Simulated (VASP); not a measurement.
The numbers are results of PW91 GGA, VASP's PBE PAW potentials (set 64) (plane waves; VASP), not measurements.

VASP ran on this input.

### POSCAR
```
TiS2
1
    1.7038574973    -2.9511681263     0.0000000000
    1.7038574973     2.9511681263    -0.0000000000
    0.0000000000     0.0000000000     6.1775951875
Ti S
1 2
Direct
  1.0000000000   1.0000000000   0.0000000000
  0.3333330000   0.6666670000   0.2302250793
  0.6666670000   0.3333330000   0.7697749207
```

File KPOINTS:
```
K-points
0
G
9 9 5
0 0 0
```

### INCAR
```
SYSTEM = TiS2
PREC = Accurate
ENCUT = 520
EDIFF = 1E-6
NELM = 100
ALGO = Normal
LREAL = .FALSE.
LASPH = .TRUE.
ISMEAR = 1
SIGMA = 0.1
GGA = 91
LMAXMIX = 4
LWAVE = .FALSE.
LCHARG = .FALSE.
IBRION = 2
ISIF = 3
NSW = 60
EDIFFG = -0.02
```

POTCAR, in this order: Ti_sv S (PBE.64 set). Program: vasp_std.

What VASP printed:

**OSZICAR**
```
...
DAV:   7    -0.199939639772E+02   -0.29429E-04   -0.66664E-05  2296   0.465E-02    0.178E-02
DAV:   8    -0.199939626057E+02    0.13714E-05   -0.23983E-05  2024   0.279E-02    0.820E-03
DAV:   9    -0.199939628209E+02   -0.21521E-06   -0.22656E-06  1288   0.127E-02
   8 F= -.19993963E+02 E0= -.19993813E+02  d E =-.564960E-04
       N       E                     dE             d eps       ncg     rms          rms(c)
DAV:   1    -0.199989041514E+02   -0.49415E-02   -0.14790E-01  2216   0.421E+00    0.611E-01
DAV:   2    -0.199993194239E+02   -0.41527E-03   -0.97625E-02  2072   0.266E+00    0.565E-01
DAV:   3    -0.199942695451E+02    0.50499E-02   -0.42078E-02  2144   0.145E+00    0.138E-01
DAV:   4    -0.199939492478E+02    0.32030E-03   -0.29476E-03  1896   0.478E-01    0.655E-02
DAV:   5    -0.199939942044E+02   -0.44957E-04   -0.18981E-04  2072   0.112E-01    0.366E-02
DAV:   6    -0.199940113575E+02   -0.17153E-04   -0.30417E-05  2520   0.280E-02    0.250E-02
DAV:   7    -0.199940293551E+02   -0.17998E-04   -0.24895E-05  2256   0.366E-02    0.939E-03
DAV:   8    -0.199940291378E+02    0.21737E-06   -0.10094E-05  1936   0.207E-02    0.537E-03
DAV:   9    -0.199940292139E+02   -0.76112E-07   -0.81900E-07   976   0.825E-03
   9 F= -.19994029E+02 E0= -.19993872E+02  d E =-.122889E-03
       N       E                     dE             d eps       ncg     rms          rms(c)
DAV:   1    -0.199940759842E+02   -0.46846E-04   -0.13588E-03  1696   0.365E-01    0.470E-02
DAV:   2    -0.199940820920E+02   -0.61078E-05   -0.65305E-04  2024   0.214E-01    0.463E-02
DAV:   3    -0.199940502742E+02    0.31818E-04   -0.25184E-04  2072   0.115E-01    0.119E-02
DAV:   4    -0.199940479298E+02    0.23444E-05   -0.17133E-05  2040   0.348E-02    0.641E-03
DAV:   5    -0.199940477972E+02    0.13256E-06   -0.85127E-07   992   0.835E-03
  10 F= -.19994048E+02 E0= -.19993890E+02  d E =-.185833E-04
       N       E                     dE             d eps       ncg     rms          rms(c)
DAV:   1    -0.199943500200E+02   -0.30209E-03   -0.12145E-02  1672   0.109E+00    0.141E-01
DAV:   2    -0.199944098306E+02   -0.59811E-04   -0.58622E-03  2016   0.641E-01    0.137E-01
DAV:   3    -0.199941208525E+02    0.28898E-03   -0.22339E-03  2064   0.342E-01    0.341E-02
DAV:   4    -0.199941002676E+02    0.20585E-04   -0.14771E-04  2024   0.102E-01    0.188E-02
DAV:   5    -0.199941010379E+02   -0.77036E-06   -0.90116E-06  2008   0.240E-02
  11 F= -.19994101E+02 E0= -.19993944E+02  d E =-.718241E-04
       N       E                     dE             d eps       ncg     rms          rms(c)
DAV:   1    -0.199951877731E+02   -0.10875E-02   -0.48492E-02  1664   0.218E+00    0.282E-01
DAV:   2    -0.199954397206E+02   -0.25195E-03   -0.23590E-02  2008   0.129E+00    0.273E-01
DAV:   3    -0.199942731307E+02    0.11666E-02   -0.88340E-03  2072   0.681E-01    0.671E-02
DAV:   4    -0.199941932706E+02    0.79860E-04   -0.56554E-04  2032   0.198E-01    0.376E-02
DAV:   5    -0.199941981844E+02   -0.49138E-05   -0.35041E-05  2008   0.467E-02    0.161E-02
DAV:   6    -0.199942005344E+02   -0.23500E-05   -0.19063E-05  2504   0.221E-02    0.107E-02
DAV:   7    -0.199942006014E+02   -0.66977E-07   -0.33227E-06  1648   0.162E-02
  12 F= -.19994201E+02 E0= -.19994042E+02  d E =-.171388E-03
       N       E                     dE             d eps       ncg     rms          rms(c)
DAV:   1    -0.199984027330E+02   -0.42022E-02   -0.19450E-01  1688   0.436E+00    0.574E-01
DAV:   2    -0.199994354344E+02   -0.10327E-02   -0.96428E-02  2016   0.260E+00    0.544E-01
DAV:   3    -0.199946565936E+02    0.47788E-02   -0.35291E-02  2072   0.136E+00    0.134E-01
DAV:   4    -0.199943356379E+02    0.32096E-03   -0.21372E-03  1960   0.382E-01    0.730E-02
DAV:   5    -0.199943583829E+02   -0.22745E-04   -0.14482E-04  2064   0.900E-02    0.315E-02
DAV:   6    -0.199943668335E+02   -0.84506E-05   -0.73957E-05  2488   0.451E-02    0.203E-02
DAV:   7    -0.199943694687E+02   -0.26352E-05   -0.15476E-05  1776   0.305E-02    0.108E-02
DAV:   8    -0.199943689079E+02    0.56081E-06   -0.41236E-06  1640   0.116E-02
  13 F= -.19994369E+02 E0= -.19994210E+02  d E =-.339694E-03
       N       E                     dE             d eps       ncg     rms          rms(c)
DAV:   1    -0.200106587409E+02   -0.16289E-01   -0.77635E-01  1680   0.870E+00    0.116E+00
DAV:   2    -0.200150172361E+02   -0.43585E-02   -0.39654E-01  2032   0.528E+00    0.106E+00
DAV:   3    -0.199956405152E+02    0.19377E-01   -0.13511E-01  2080   0.269E+00    0.256E-01
DAV:   4    -0.199944493973E+02    0.11911E-02   -0.73321E-03  1920   0.679E-01    0.140E-01
DAV:   5    -0.199945491267E+02   -0.99729E-04   -0.58867E-04  2056   0.166E-01    0.669E-02
DAV:   6    -0.199945761807E+02   -0.27054E-04   -0.37371E-04  2408   0.114E-01    0.370E-02
DAV:   7    -0.199945937665E+02   -0.17586E-04   -0.10703E-04  1816   0.670E-02    0.248E-02
DAV:   8    -0.199945887123E+02    0.50542E-05   -0.37781E-05  2320   0.407E-02    0.870E-03
DAV:   9    -0.199945888569E+02   -0.14460E-06   -0.84111E-07   904   0.740E-03
  14 F= -.19994589E+02 E0= -.19994429E+02  d E =-.559643E-03
       N       E                     dE             d eps       ncg     rms          rms(c)
DAV:   1    -0.200578631105E+02   -0.63274E-01   -0.30749E+00  1656   0.173E+01    0.237E+00
DAV:   2    -0.200734600820E+02   -0.15597E-01   -0.16252E+00  2024   0.108E+01    0.203E+00
DAV:   3    -0.199985082404E+02    0.74952E-01   -0.48374E-01  2096   0.519E+00    0.497E-01
DAV:   4    -0.199940955159E+02    0.44127E-02   -0.25182E-02  1840   0.112E+00    0.269E-01
DAV:   5    -0.199945186343E+02   -0.42312E-03   -0.41556E-03  2416   0.419E-01    0.171E-01
DAV:   6    -0.199944916922E+02    0.26942E-04   -0.22419E-03  2424   0.337E-01    0.631E-02
DAV:   7    -0.199945769924E+02   -0.85300E-04   -0.65207E-04  2352   0.169E-01    0.532E-02
DAV:   8    -0.199945631737E+02    0.13819E-04   -0.11811E-04  2064   0.939E-02    0.171E-02
DAV:   9    -0.199945628213E+02    0.35242E-06   -0.91295E-06  1728   0.198E-02
  15 F= -.19994563E+02 E0= -.19994410E+02  d E =-.533607E-03
       N       E                     dE             d eps       ncg     rms          rms(c)
DAV:   1    -0.200066280857E+02   -0.12065E-01   -0.58348E-01  1736   0.748E+00    0.956E-01
DAV:   2    -0.200076869015E+02   -0.10588E-02   -0.24994E-01  2008   0.419E+00    0.913E-01
DAV:   3    -0.199956834198E+02    0.12003E-01   -0.10336E-01  2096   0.231E+00    0.251E-01
DAV:   4    -0.199945296275E+02    0.11538E-02   -0.86850E-03  2120   0.784E-01    0.134E-01
DAV:   5    -0.199946008613E+02   -0.71234E-04   -0.50822E-04  1968   0.193E-01    0.554E-02
DAV:   6    -0.199946401971E+02   -0.39336E-04   -0.18150E-04  2528   0.709E-02    0.405E-02
DAV:   7    -0.199946542602E+02   -0.14063E-04   -0.37750E-05  1888   0.603E-02    0.118E-02
DAV:   8    -0.199946544597E+02   -0.19951E-06   -0.68699E-06  2072   0.174E-02
  16 F= -.19994654E+02 E0= -.19994497E+02  d E =-.625246E-03
       N       E                     dE             d eps       ncg     rms          rms(c)
DAV:   1    -0.200023444959E+02   -0.76902E-02   -0.26728E-01  1624   0.572E+00    0.742E-01
DAV:   2    -0.200042423163E+02   -0.18978E-02   -0.17521E-01  2072   0.354E+00    0.717E-01
DAV:   3    -0.199953206829E+02    0.89216E-02   -0.62745E-02  2088   0.181E+00    0.177E-01
DAV:   4    -0.199947266221E+02    0.59406E-03   -0.40735E-03  2048   0.510E-01    0.862E-02
DAV:   5    -0.199947668715E+02   -0.40249E-04   -0.27329E-04  1912   0.128E-01    0.427E-02
DAV:   6    -0.199947804694E+02   -0.13598E-04   -0.13746E-04  2552   0.691E-02    0.276E-02
DAV:   7    -0.199947848649E+02   -0.43955E-05   -0.30767E-05  1832   0.367E-02    0.129E-02
DAV:   8    -0.199947844649E+02    0.39997E-06   -0.50706E-06  1888   0.159E-02
  17 F= -.19994784E+02 E0= -.19994611E+02  d E =-.130005E-03
```

### OUTCAR
```
------------------------ aborting loop because EDIFF is reached ----------------------------------------
  FORCE on cell =-STRESS in cart. coord.  units (eV):
  Direction    XX          YY          ZZ          XY          YZ          ZX
  --------------------------------------------------------------------------------------
  Total       -0.0246521     -0.0246521      0.0458039     -0.0000000      0.0000000      0.0000000
  in kB       -0.6134301     -0.6134303      1.1397613     -0.0000000      0.0000000      0.0000000
  external PRESSURE =      -0.0290330 kB  Pullay stress =       0.0000000 kB
  volume of cell :       64.39
      direct lattice vectors                 reciprocal lattice vectors
     1.708719604 -2.959589545 -0.000000000     0.292616763 -0.168942346  0.000000000
     1.708719604  2.959589545  0.000000000     0.292616763  0.168942346  0.000000000
    -0.000000000  0.000000000  6.366007349     0.000000000 -0.000000000  0.157084330
  FREE ENERGIE OF THE ION-ELECTRON SYSTEM (eV)
  ---------------------------------------------------
  free  energy   TOTEN  =       -19.9947844649 eV

  energy  without entropy=      -19.9942630398  energy(sigma->0) =      -19.99461066

 reached required accuracy - stopping structural energy minimisation
```
(Selected blocks of OUTCAR.)

File CONTCAR:
```
TiS2
   1.00000000000000
     1.7087196036429231   -2.9595895446604641   -0.0000000000000001
     1.7087196036429231    2.9595895446604641    0.0000000000000000
    -0.0000000000000000    0.0000000000000000    6.3660073488262183
  Ti              S
     1     2
Direct
     0.0000000000000000    0.0000000000000000    0.0000000000000000
     0.3333330000000032    0.6666669999999968    0.2226251506631128
     0.6666669999999968    0.3333330000000032    0.7773748493368871
```

Energy and stress use the plane-wave basis of the starting cell. Without a dispersion term in the relaxation, distances and binding between the weakly bound layers, chains or molecules are unreliable, and so is what depends on them.

The compound is TiS2 in the 1T layered structure. This run relaxes it. Symmetry was kept, so distortions that lower it aren't found. The start is the result of an earlier pass.
